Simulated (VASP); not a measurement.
A cell of Mg$_{2}$Si (antifluorite) near equilibrium:

```
CELL_PARAMETERS angstrom
      0.00000     3.16078     3.16078
      3.16078     0.00000     3.16078
      3.16078     3.16078     0.00000
ATOMIC_POSITIONS crystal
  Mg 0.25000 0.25000 0.25000
  Mg 0.75000 0.75000 0.75000
  Si 0.00000 0.00000 0.00000
```

The numbers are results of PBEsol GGA, VASP's PBE PAW potentials (set 64) (plane waves; VASP 6.6.1), not measurements.

```csv
run,ΔE (meV/atom),σxx,σyy,σzz,"largest shear component, with its sign (GPa)",gap (eV)
as it is,0.0,0.06,0.06,0.06,0.00,0.10
after one change,2.7,0.13,0.07,0.13,-1.36,0.00
```
Stress is in GPa, positive when the cell is compressed; gaps are those on the k-mesh, and 0.00 means metallic.

Q: What was changed between the two runs?
(A) shear strain γ_xz = +3.0 %
(B) biaxial strain of +4.0 % in the xz plane
(C) biaxial strain of -1.5 % in the xy plane
(D) uniaxial strain of +2.0 % along z

A: A, shear strain γ_xz = +3.0 %

The compound is Mg2Si in the antifluorite structure.
